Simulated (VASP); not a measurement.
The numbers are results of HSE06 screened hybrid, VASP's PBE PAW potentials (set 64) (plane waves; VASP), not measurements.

VASP input:

**POSCAR**
```
Si63
1
   10.9370747004     0.0000000000     0.0000000000
    0.0000000000    10.9370747004     0.0000000000
    0.0000000000     0.0000000000    10.9370747004
Si
63
Direct
  0.4994500337   0.0001273788   0.9996188313
  0.6247146503   0.1256113672   0.1258261923
  0.7500803163   0.2500190756   0.0009591519
  0.8745437460   0.3752996775   0.1258039303
  0.7500993483   0.0003159931   0.2506122883
  0.8744494169   0.1258951969   0.3754008491
  0.0001840258   0.0000329998   0.0002852270
  0.1251737405   0.1252068637   0.1251403041
  0.2505238423   0.2502546825   0.0004078281
  0.3752776118   0.3753334065   0.1255053011
  0.5003889487   0.5000461607   0.0004395940
  0.6246458391   0.6247483187   0.1253808343
  0.7498271530   0.7496775498   0.0002937644
  0.8750317604   0.8751120463   0.1252385708
  0.2504565798   0.0002236561   0.2506231395
  0.3752746366   0.1258190706   0.3751363001
  0.5005361958   0.2520352201   0.2522643105
  0.6233497697   0.3782675813   0.3783695281
  0.7488340924   0.4995684021   0.2515321523
  0.8748732026   0.6247322825   0.3743954508
  0.5003484183   0.0001053863   0.5004904783
  0.6246587738   0.1256011047   0.6244200106
  0.7487887884   0.2514606870   0.4996855348
  0.8749831857   0.3746215793   0.6245735044
  0.7496519237   0.0000104360   0.7497703089
  0.8749396621   0.1252190671   0.8749479775
  0.9995351658   0.4995670200   0.9998322176
  0.1253537276   0.6247209466   0.1255702374
  0.2501986805   0.7500920631   0.0008870544
  0.3754480760   0.8751034067   0.1255082520
  0.0002084475   0.2501625841   0.2505505761
  0.1254090246   0.3754476075   0.3750970048
  0.2514978262   0.5001217600   0.2515480047
  0.3768241815   0.6245174553   0.3768456639
  0.4997648632   0.7491096315   0.2509477883
  0.6243943367   0.8749550006   0.3745923889
  0.9994634966   0.9999646076   0.4994721344
  0.1256755865   0.1256480341   0.6246627274
  0.2521705407   0.2520744674   0.5003937604
  0.3777528758   0.3778597074   0.6240269442
  0.6238263310   0.6232746754   0.6241031373
  0.7478663663   0.7476490131   0.4992502720
  0.8741596756   0.8743931907   0.6252186265
  0.2504384770   0.0003715788   0.7500845390
  0.3752407359   0.1259421964   0.8744790069
  0.4999055166   0.2514113945   0.7488899459
  0.6247605659   0.3746028396   0.8751773751
  0.7483026942   0.4988851865   0.7484134350
  0.8742401695   0.6253043726   0.8742698000
  0.0005828285   0.7500606243   0.2504780345
  0.1254444700   0.8750097357   0.3755611695
  0.0002382883   0.5000785500   0.5005709074
  0.1252653830   0.6248987774   0.6245988109
  0.2509356986   0.7490753535   0.4998250291
  0.3746167307   0.8749690889   0.6244599162
  0.0006876190   0.2501411139   0.7500928364
  0.1255531723   0.3752785941   0.8748606788
  0.2512539408   0.4997404602   0.7491318082
  0.3743598652   0.6249176320   0.8751018804
  0.4991593935   0.7478324319   0.7482522826
  0.6251661764   0.8744439074   0.8743414803
  0.0000972620   0.7497258169   0.7498879912
  0.1251471487   0.8751379836   0.8749999198
```

### INCAR
```
SYSTEM = Si63
PREC = Normal; ENCUT = 400; LREAL = Auto
LASPH = .True.; ISYM = 0; NELECT = 251.0
EDIFF = 1E-5; NELM = 50; NELMIN = 4
ALGO = Normal
ISMEAR = 0; SIGMA = 0.05
GGA = PE; LHFCALC = .True.; AEXX = 0.25
HFSCREEN = 0.2; PRECFOCK = Fast
ISPIN = 2; MAGMOM = 63*0.0476; NUPDOWN = 3
ISIF = 0
LWAVE = .False.; LCHARG = .False.; LORBIT = 10
```

File KPOINTS:
```
Automatic mesh
0
Gamma
1 1 1
0 0 0
```

POTCAR, in this order: Si (PBE.64 set). Program: vasp_gam. Read from the step before: WAVECAR.

The cell is charged, with a uniform compensating background. NUPDOWN holds the moment at 3 μB, a high-spin state; the ground state of the positive silicon vacancy is a doublet. The supercell is sampled at Γ alone, which is coarse: total energies, forces (even on atoms far from the vacancy), pressure and levels can be off, energies of defects by several tenths of an eV.

### Question
Predict the energy per atom (σ→0) and the largest force.

### Answer

```json
{
 "energy per atom (σ→0)": "-600.5 kJ/mol-atom",
 "largest_force": "0.233 eV/Å"
}
```

OSZICAR:
```
...
DAV:   6    -0.392083095134E+03    0.10754E-03   -0.27034E-03   700   0.734E-02    0.141E+00
DAV:   7    -0.392083204759E+03   -0.10963E-03   -0.10674E-03   716   0.415E-02    0.805E-01
DAV:   8    -0.392083264159E+03   -0.59400E-04   -0.38522E-04   716   0.229E-02    0.460E-01
DAV:   9    -0.392083302744E+03   -0.38585E-04   -0.17467E-04   684   0.152E-02    0.262E-01
DAV:  10    -0.392083327147E+03   -0.24403E-04   -0.74938E-05   612   0.998E-03    0.149E-01
DAV:  11    -0.392083340376E+03   -0.13229E-04   -0.33490E-05   500   0.670E-03    0.851E-02
DAV:  12    -0.392083347724E+03   -0.73484E-05   -0.17124E-05   420   0.488E-03
   1 F= -.39208335E+03 E0= -.39208332E+03  d E =-.641662E-04  mag=     3.0000
```

The cell is a supercell with a defect, built from Si (diamond): vac_Si, charge +1. The cell's shape comes from a PBE relaxation.
